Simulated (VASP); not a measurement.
CuCl (space group F-43m): the measured cell of entry 9013925 of the Crystallography Open Database is

```
CELL_PARAMETERS angstrom
      0.00000     2.71010     2.71010
      2.71010     0.00000     2.71010
      2.71010     2.71010     0.00000
ATOMIC_POSITIONS crystal
  Cu 0.00000 0.00000 0.00000
  Cl 0.25000 0.25000 0.25000
```

Computed with r2SCAN meta-GGA, VASP's PBE PAW potentials (set 64) (plane waves; VASP 6.6.1). Settings: 400 eV cut-off, 10×10×10 Γ-centred mesh, tetrahedra with Blöchl corrections, potentials Cu Cl.

The calculation is for a static lattice at zero pressure; the measurement, whose temperature isn't given here, holds thermal and zero-point expansion. The entry's conditions were not checked, so it may have been measured under pressure.

Task: How far does the relaxed conventional cell lie from the measured one?

Result: 
```
             measured  computed  difference
-----------  --------  --------  ----------
a (Å)           5.420     5.348      -1.3 %
V (Å³/atom)     19.90     19.12      -4.0 %
```

The structure comes from a measured CuCl entry (F-43m) of the Crystallography Open Database, whose conditions weren't checked. It was relaxed first. Symmetry was kept, so distortions that lower it aren't found.
